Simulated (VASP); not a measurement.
**ZnGaSeN: structure and properties in VASP**

Wanted: the relaxed cell of ZnGaSeN and its properties. The steps: rough relaxation of the start cell, full relaxation (rSCAN), second relaxation, single point with fields (rSCAN) and bands along the symmetry lines (rSCAN). The cell is invented: it takes the structure of a Materials Project entry for ZnGaAsSe (space group 160 there), with some of its atoms replaced by other elements, volume scaled by an estimate. It may not be a known or stable phase. The atoms of the start are displaced at random from the sites of a R3m cell.

Method: rSCAN; plane waves and PAW (Se, Ga_d, Zn, N); invented cell, in VASP 6.6.1.

## (1) Set-up

Before any relaxation, the start is as follows. The structure is triclinic, space group P1 (No. 1). The conventional cell has a = 3.845 Å, b = 3.845 Å, c = 6.673 Å, α = 73.26°, β = 73.26°, γ = 60.00°. Se has 1 Ga at 2.36 Å and 3 Zn at 2.36 to 2.40 Å nearest. Nearest to Ga lie 3 N at 2.34 to 2.36 Å and 1 Se at 2.36 Å. Nearest to Zn lie 1 N at 2.31 Å and 3 Se at 2.36 to 2.40 Å. Nearest to N lie 1 Zn at 2.31 Å and 3 Ga at 2.34 to 2.36 Å. It derives from ZnGaAsSe. It takes the structure of a Materials Project entry for ZnGaAsSe (space group 160 there), with some of its atoms replaced by other elements, volume scaled by an estimate. Farther neighbours and most contacts between anions are not listed.

Structure file:

```xyz
4
Lattice="1.9226 1.1100 6.2932 -1.9226 1.1100 6.2932 0.0000 -2.2201 6.2932" Properties=species:S:1:pos:R:3 pbc="T T T"
Se   -0.0190    0.0068    7.0987
Ga   -0.0051    0.0091    9.4607
Zn    0.0020    0.0104   18.8316
N    -0.0173    0.0070   16.5258
```

## (2) Rough relaxation of the start cell

The start is only an estimate, so a cheap relaxation brings it near a minimum before any careful run.

File INCAR:

```
SYSTEM = ZnGaSeN
PREC = Normal
ENCUT = 520
EDIFF = 1E-05
NELM = 60
ISMEAR = -1
SIGMA = 0.05
LREAL = .FALSE.
ALGO = Normal
METAGGA = RSCAN
LASPH = .TRUE.
NBANDS = 24
LORBIT = 11
LWAVE = .FALSE.
LCHARG = .FALSE.
KPAR = 2
IBRION = 2
NSW = 40
ISIF = 3
EDIFFG = -0.04
```

File POSCAR:

```
ZnGaSeN
1.0
    1.9226280000      1.1100300000      6.2931670000
   -1.9226280000      1.1100300000      6.2931670000
    0.0000000000     -2.2200590000      6.2931670000
Se Ga Zn N
1 1 1 1
Direct
    0.3720760000      0.3819810000      0.3739470000
    0.5011550000      0.5037950000      0.4983770000
    0.9995500000      0.9985080000      0.9943290000
    0.8718790000      0.8808850000      0.8732240000
```

File KPOINTS:

```
Automatic mesh
0
Gamma
5 5 5
0 0 0
```

Potentials, in the order of the species: Se, Ga_d, Zn and N (PBE family, release 64).

Launch:

```
$ mpirun -np 2 vasp_std
```

Output:

```text
[banner, memory and clock lines left out]
running    2 mpi-ranks, on    1 nodes
[...]
|                                                                             |
|               ----> ADVICE to this user running VASP <----                  |
|                                                                             |
|     You enforced a specific xc type in the INCAR file but a different       |
|     [... a line on the potential file left out ...]
|     I HOPE YOU KNOW WHAT YOU ARE DOING!                                     |
|                                                                             |

 LDA part: xc-table for (None), standard interpolation
 POSCAR, INCAR and KPOINTS ok, starting setup
[...]
entering main loop
       N       E                     dE             d eps       ncg     rms          rms(c)
DAV:   1     0.202503460179E+03    0.20250E+03   -0.18155E+04  3040   0.209E+03
DAV:   2    -0.455722696307E+02   -0.24808E+03   -0.23911E+03  3320   0.451E+02
DAV:   3    -0.768583892508E+02   -0.31286E+02   -0.30876E+02  3760   0.135E+02
DAV:   4    -0.777818855255E+02   -0.92350E+00   -0.92210E+00  3560   0.263E+01
[...]
DAV:  12    -0.701649715966E+02    0.21366E-04   -0.53946E-04  3928   0.162E-01    0.206E-02
DAV:  13    -0.701649849342E+02   -0.13338E-04   -0.46475E-05  3544   0.671E-02    0.597E-03
DAV:  14    -0.701649822704E+02    0.26639E-05   -0.26873E-06  1624   0.292E-02
   1 F= -.70164982E+02 E0= -.70163797E+02  d E =-.701650E+02
[... from here on, the cycles between the ionic steps are left out ...]
   2 F= -.71305395E+02 E0= -.71304276E+02  d E =-.114041E+01
   3 F= -.71344609E+02 E0= -.71343467E+02  d E =-.117963E+01
   4 F= -.71632087E+02 E0= -.71629729E+02  d E =-.287478E+00
   5 F= -.71638929E+02 E0= -.71636858E+02  d E =-.294320E+00
[...]
hard stop encountered!  aborting job ...
[...]
|     The electronic self-consistency was not achieved in the given           |
[...]
soft stop encountered!  aborting job ...
   6 F= -.72201594E+02 E0= -.72199062E+02  d E =-.506412E-02
 deleting file STOPCAR
```

It took 17 min on 2 MPI ranks of AMD EPYC 7R43, shared host; peak memory 0.65 GiB.

Lines that name or quote the potential files are left out of all logs, and their timing lines are given in words.

The run was stopped at its time limit, by a STOPCAR file.

By then 5 ionic steps had been finished.

The next step goes on from the cell that it reached.

## (3) Full relaxation (rSCAN)

Properties are meant for the cell that this level of theory prefers, so cell and atoms are relaxed first (ISIF = 3) until forces and stress are small; EDIFFG sets the threshold.

File INCAR:

```
SYSTEM = ZnGaSeN
PREC = Accurate
ENCUT = 520
EDIFF = 1E-06
NELM = 100
ISMEAR = -1
SIGMA = 0.05
LREAL = .FALSE.
ALGO = Normal
METAGGA = RSCAN
LASPH = .TRUE.
NBANDS = 24
LORBIT = 11
LWAVE = .FALSE.
LCHARG = .FALSE.
KPAR = 2
IBRION = 2
NSW = 60
ISIF = 3
EDIFFG = -0.01
```

File POSCAR:

```
ZnGaSeN
1.0
    1.7714616100      1.0227538400      6.1117288700
   -1.7714616100      1.0227538400      6.1117288700
    0.0000000000     -2.0455076800      6.1117288700
Se Ga Zn N
1 1 1 1
Direct
    0.6181529940      0.6181529940      0.6181529940
    0.4800039160      0.4800039160      0.4800039160
    0.0140279270      0.0140279270      0.0140279270
    0.1229312250      0.1229312250      0.1229312250
```

File KPOINTS:

```
Automatic mesh
0
Gamma
6 6 6
0 0 0
```

The cell reached was symmetrised within 0.01 Å before this step, which raises the operations from 1 to 6, which the run then keeps.

Launch:

```
$ mpirun -np 2 vasp_std
```

Output:

```text
[banner, memory and clock lines left out]
running    2 mpi-ranks, on    1 nodes
 distrk:  each k-point on    1 cores,    2 groups
 distr:  one band on    1 cores,    1 groups

 POSCAR found type information on POSCAR SeGaZnN
 POSCAR found :  4 types and       4 ions
 [... a notice as in an earlier step ...]

 LDA part: xc-table for (None), standard interpolation
 POSCAR, INCAR and KPOINTS ok, starting setup
 FFT: planning ... GRIDC
 FFT: planning ... GRID_SOFT
 FFT: planning ... GRID
 WAVECAR not read
 entering main loop
       N       E                     dE             d eps       ncg     rms          rms(c)
DAV:   1     0.201267594745E+03    0.20127E+03   -0.17706E+04  1536   0.227E+03
DAV:   2    -0.478134297107E+02   -0.24908E+03   -0.24003E+03  1664   0.464E+02
DAV:   3    -0.782604569343E+02   -0.30447E+02   -0.30124E+02  1872   0.137E+02
DAV:   4    -0.791432456091E+02   -0.88279E+00   -0.88128E+00  1816   0.267E+01
DAV:   5    -0.791596202216E+02   -0.16375E-01   -0.16370E-01  1848   0.324E+00    0.102E+01
DAV:   6    -0.714961933546E+02    0.76634E+01   -0.66001E+00  2832   0.689E+01    0.695E+00
DAV:   7    -0.716741463318E+02   -0.17795E+00   -0.24920E+00  1600   0.148E+01    0.391E+00
DAV:   8    -0.716932369345E+02   -0.19091E-01   -0.39988E-01  2296   0.726E+00    0.180E+00
DAV:   9    -0.716854209293E+02    0.78160E-02   -0.12732E-01  1872   0.409E+00    0.613E-01
DAV:  10    -0.716831066697E+02    0.23143E-02   -0.31063E-02  2128   0.245E+00    0.321E-01
DAV:  11    -0.716841150856E+02   -0.10084E-02   -0.93303E-03  2144   0.106E+00    0.150E-01
DAV:  12    -0.716835062794E+02    0.60881E-03   -0.17327E-03  2360   0.551E-01    0.300E-02
DAV:  13    -0.716835483315E+02   -0.42052E-04   -0.38886E-04  1768   0.142E-01    0.145E-02
DAV:  14    -0.716835492482E+02   -0.91670E-06   -0.19196E-05  1824   0.461E-02    0.862E-03
DAV:  15    -0.716835474275E+02    0.18207E-05   -0.27002E-06  1704   0.109E-02    0.316E-03
DAV:  16    -0.716835463061E+02    0.11214E-05   -0.29902E-07   856   0.853E-03    0.590E-04
DAV:  17    -0.716835460548E+02    0.25133E-06   -0.26014E-07   792   0.408E-03
   1 F= -.71683546E+02 E0= -.71682059E+02  d E =-.716835E+02
 curvature:   0.00 expect dE= 0.000E+00 dE for cont linesearch  0.000E+00
 trial: gam= 0.00000 g(F)=  0.280E-01 g(S)=  0.182E-01 ort = 0.000E+00 (trialstep = 0.100E+01)
 search vector abs. value=  0.462E-01
 bond charge predicted
       N       E                     dE             d eps       ncg     rms          rms(c)
DAV:   1    -0.718790906714E+02   -0.19554E+00   -0.55641E+00  1896   0.372E+01    0.321E+00
DAV:   2    -0.717401553687E+02    0.13894E+00   -0.96051E-01  1896   0.242E+01    0.131E+00
DAV:   3    -0.717195509597E+02    0.20604E-01   -0.85098E-02  1952   0.473E+00    0.617E-01
DAV:   4    -0.717110222594E+02    0.85287E-02   -0.17720E-02  2248   0.162E+00    0.121E-01
DAV:   5    -0.717108149916E+02    0.20727E-03   -0.31507E-03  1752   0.583E-01    0.654E-02
DAV:   6    -0.717107656077E+02    0.49384E-04   -0.23574E-04  1776   0.154E-01    0.301E-02
DAV:   7    -0.717107311861E+02    0.34422E-04   -0.51671E-05  2272   0.147E-01    0.852E-03
DAV:   8    -0.717107229743E+02    0.82118E-05   -0.16131E-05  1600   0.489E-02    0.504E-03
DAV:   9    -0.717107203500E+02    0.26243E-05   -0.10594E-06   920   0.797E-03    0.858E-04
DAV:  10    -0.717107201565E+02    0.19341E-06   -0.14502E-07   792   0.479E-03
   2 F= -.71710720E+02 E0= -.71709300E+02  d E =-.271741E-01
[... from here on, the cycles between the ionic steps are left out ...]
   3 F= -.71711191E+02 E0= -.71709775E+02  d E =-.276451E-01
   4 F= -.71719066E+02 E0= -.71717638E+02  d E =-.787487E-02
   5 F= -.71719155E+02 E0= -.71717728E+02  d E =-.796411E-02
   6 F= -.71719619E+02 E0= -.71718179E+02  d E =-.463853E-03
   7 F= -.71719626E+02 E0= -.71718187E+02  d E =-.470747E-03
   8 F= -.71719724E+02 E0= -.71718286E+02  d E =-.982645E-04
   9 F= -.71719723E+02 E0= -.71718285E+02  d E =-.970876E-04
 curvature:  -0.41 expect dE=-0.475E-05 dE for cont linesearch -0.173E-09
 trial: gam= 0.07669 g(F)=  0.797E-05 g(S)=  0.370E-05 ort =-0.281E-06 (trialstep = 0.981E+00)
 search vector abs. value=  0.127E-04
 bond charge predicted
       N       E                     dE             d eps       ncg     rms          rms(c)
DAV:   1    -0.717197428823E+02   -0.19833E-04   -0.12651E-03  1928   0.370E-01    0.302E-02
DAV:   2    -0.717197248811E+02    0.18001E-04   -0.88577E-05  1888   0.173E-01    0.158E-02
DAV:   3    -0.717197207565E+02    0.41246E-05   -0.66483E-06  2008   0.424E-02    0.702E-03
DAV:   4    -0.717197195165E+02    0.12400E-05   -0.12040E-06   960   0.163E-02    0.109E-03
DAV:   5    -0.717197202321E+02   -0.71553E-06   -0.72362E-07   808   0.110E-02
  10 F= -.71719720E+02 E0= -.71718282E+02  d E =0.286307E-05
 trial-energy change:    0.000003  1 .order   -0.000007   -0.000011   -0.000002
 step:   1.2016(harm=  1.2016)  dis= 0.00044  next Energy=   -71.719730 (dE=-0.700E-05)
 reached required accuracy - stopping structural energy minimisation
```

Run time: 33 min. Hardware: 2 MPI ranks; peak memory 0.89 GiB.

OUTCAR, selected parts (step 3):

```text
ion  position               nearest neighbor table
   1  0.618  0.618  0.618-   3 2.35   3 2.35   3 2.35   2 2.53
   2  0.480  0.480  0.480-   4 2.09   4 2.09   4 2.09   1 2.53
   3  0.014  0.014  0.014-   4 2.00   1 2.35   1 2.35   1 2.35
   4  0.123  0.123  0.123-   3 2.00   2 2.09   2 2.09   2 2.09

  LATTYP: Found a trigonal (rhomboedric) cell.
 ALAT       =     6.4449461932
 COS(alpha) =     0.8489033292

 Subroutine GETGRP returns: Found  6 space group operations
 (whereof  6 operations were pure point group operations)

The static configuration has the point symmetry C_3v.

 Found     32 irreducible k-points:

   k-points           NKPTS =     32   k-points in BZ     NKDIM =     32   number of bands    NBANDS=     24

   dimension x,y,z NGX =    48 NGY =   48 NGZ =   48
   dimension x,y,z NGXF=    96 NGYF=   96 NGZF=   96

   ENCUT  =  520.0 eV  38.22 Ry    6.18 a.u.  11.98 11.98 11.98*2*pi/ulx,y,z

   NELECT =      36.0000    total number of electrons

 k-points in reciprocal lattice and weights: Automatic mesh
   0.00000000  0.00000000  0.00000000       0.005
   0.16666667 -0.00000000 -0.00000000       0.028
   0.33333333 -0.00000000 -0.00000000       0.028
   0.50000000 -0.00000000 -0.00000000       0.014
   0.16666667  0.16666667 -0.00000000       0.028
   0.33333333  0.16666667 -0.00000000       0.056
   0.50000000  0.16666667 -0.00000000       0.056
  -0.33333333  0.16666667  0.00000000       0.056
  -0.16666667  0.16666667  0.00000000       0.028
[...]
-0.33333333  0.50000000  0.33333333       0.028
   0.50000000  0.50000000  0.50000000       0.005

 average (electrostatic) potential at core
       1 -58.1823       2 -71.3796       3 -40.4728       4 -67.6582

 E-fermi :   4.3099

 k-point     1 :       0.0000    0.0000    0.0000
  band No.  band energies     occupation
    ...
     15       1.5501      2.00000
     16       2.4882      2.00000
     17       3.3898      2.00000
     18       4.3049      1.05030
     19       4.3049      1.05030
     20       8.8956      0.00000
     21      10.4075      0.00000
     22      11.2202      0.00000
     23      11.2202      0.00000
     24      11.7364      0.00000

 k-point     2 :       0.1667   -0.0000   -0.0000
  band No.  band energies     occupation
    ...
     14      -0.0323      2.00000
     15       1.2482      2.00000
     16       2.1486      2.00000
     17       2.5696      2.00000
     18       3.8039      1.99992
     19       4.9349      0.00001
     20       9.5545      0.00000
     21       9.9194      0.00000
     22      10.1989      0.00000
     23      11.6563      0.00000
    ...

 k-point     3 :       0.3333   -0.0000   -0.0000
  band No.  band energies     occupation
    ...
     14      -1.2734      2.00000
     15      -0.1685      2.00000
     16       0.7198      2.00000
     17       1.6302      2.00000
     18       2.9892      2.00000
     19       6.3494      0.00000
     20       8.4805      0.00000
     21       8.9496      0.00000
     22       9.8294      0.00000
     23      11.7351      0.00000
    ...

  Total       -0.0008637     -0.0008637      0.0075499      0.0000000      0.0000000      0.0000000
  in kB       -0.0213027     -0.0213027      0.1862228      0.0000000      0.0000000      0.0000000
  external PRESSURE =       0.0478724 kB  Pullay stress =       0.0000000 kB

  energy-cutoff  :      520.00
  volume of cell :       64.96
      direct lattice vectors                 reciprocal lattice vectors
     1.749384077  1.010007371  6.127155707     0.285814880  0.165015297  0.054402622
    -1.749384077  1.010007371  6.127155707    -0.285814880  0.165015297  0.054402622
    -0.000000000 -2.020014741  6.127155707     0.000000000 -0.330030595  0.054402622

 POSITION                                       TOTAL-FORCE (eV/Angst)
 -----------------------------------------------------------------------------------
     -0.00000      0.00000     11.31067         0.000000      0.000000     -0.001792
     -0.00000      0.00000      8.85841        -0.000000     -0.000000      0.002796
     -0.00000      0.00000      0.28037         0.000000      0.000000     -0.004150
     -0.00000      0.00000      2.25380        -0.000000      0.000000      0.003145
 -----------------------------------------------------------------------------------
    total drift:                                0.000000     -0.000000      0.020056

  FREE ENERGIE OF THE ION-ELECTRON SYSTEM (eV)
  ---------------------------------------------------
  free  energy   TOTEN  =       -71.7197202321 eV

  energy  without entropy=      -71.7168431071  energy(sigma->0) =      -71.71828167

 reached required accuracy - stopping structural energy minimisation

 total charge
# of ion       s       p       d       tot
------------------------------------------
    1        1.435   2.557   0.043   4.036
    2        0.757   0.661  10.075  11.492
    3        0.552   0.575   9.832  10.959
    4        1.245   2.397   0.000   3.642
--------------------------------------------------
tot          3.989   6.191  19.949  30.129

[... 3 further parts left out ...]
```

The k-mesh is coarse for a metal. The PAW data sets were made with PBE, which is usual practice but a small mismatch for other functionals. The electron count would fill whole bands, but the bands touch or overlap. That can be a semimetal, a small gap that the functional closes or, with several bands partly filled, an ordinary metal. The run keeps the 6 symmetry operations of its start, so it cannot find a distortion of lower symmetry.

Relaxation path:

| step | energy less that of the first step (eV) | largest force (eV/Å) | pressure (GPa) | volume (Å³) |
| --- | --- | --- | --- | --- |
| 1 | 0.0000 | 0.5802 | -1.70 | 66.44 |
| 2 | -0.0272 | 0.3225 | 0.71 | 64.76 |
| 3 | -0.0276 | 0.2738 | 1.08 | 64.53 |
| 4 | -0.0355 | 0.0944 | -0.01 | 64.95 |
| 5 | -0.0356 | 0.0632 | 0.10 | 64.91 |
| 6 | -0.0361 | 0.0418 | -0.08 | 65.00 |
| 7 | -0.0361 | 0.0418 | -0.07 | 64.99 |
| 8 | -0.0362 | 0.0108 | 0.03 | 64.94 |
| 9 | -0.0362 | 0.0106 | 0.02 | 64.94 |
| 10 | -0.0362 | 0.0041 | 0.00 | 64.96 |

| conventional cell, symmetrised | before | after | change |
| --- | --- | --- | --- |
| a (Å) | 3.543 | 3.499 | -1.2 % |
| b (Å) | 3.543 | 3.499 | -1.2 % |
| c (Å) | 18.335 | 18.381 | +0.3 % |
| volume (Å³/atom) | 16.61 | 16.24 | -2.2 % |

The atoms that moved most (Å, as changes of fractional coordinates times the final cell):

| atom | dx | dy | dz | length |
| --- | --- | --- | --- | --- |
| Se1 | 0.000 | 0.000 | -0.052 | 0.052 |
| Ga2 | 0.000 | 0.000 | 0.035 | 0.035 |
| Zn3 | 0.000 | 0.000 | 0.023 | 0.023 |
| N4 | 0.000 | 0.000 | -0.006 | 0.006 |

Final coordinates:

```xyz
4
Lattice="1.7494 1.0100 6.1272 -1.7494 1.0100 6.1272 0.0000 -2.0200 6.1272" Properties=species:S:1:pos:R:3 pbc="T T T"
Se    0.0000    0.0000   11.3107
Ga    0.0000    0.0000    8.8584
Zn    0.0000    0.0000    0.2804
N     0.0000    0.0000    2.2538
```

This step gave:

```yaml
electrons: 36
bands: 24
irreducible_k_points: 32
symmetry_operations: 6
free_energy_toten: -71.7197 eV
energy_at_zero_smearing: -71.7183 eV
fermi_energy: 4.310 eV
pressure: 0.004787 GPa
metallic_judged_on_the_points_sampled: yes
scf_cycles_over_all_ionic_steps: 79
```

It ends with a largest force of 0.004 eV/Å and a pressure of 0.00 GPa.

[end of part 1 of 2]

[Lines on the potential files, build, host, timing and source positions are cut from VASP's logs without a mark.]

[Logs are printed without paths, hosts, clocks, repeated set-up lines and the standing remarks that a program may print on its own settings, such as how far it seeks lower states.]

[Hosts, paths, dates, database ids (printed as entryN), source tags and the programs' standing remarks are cut or masked in the printed files.]

[A measured line is paired with the nearest computed mode of its activity, which favours agreement.]

[In band tables of VASP the shares of atoms and orbitals are scaled to a sum of 1 inside the atoms' spheres.]
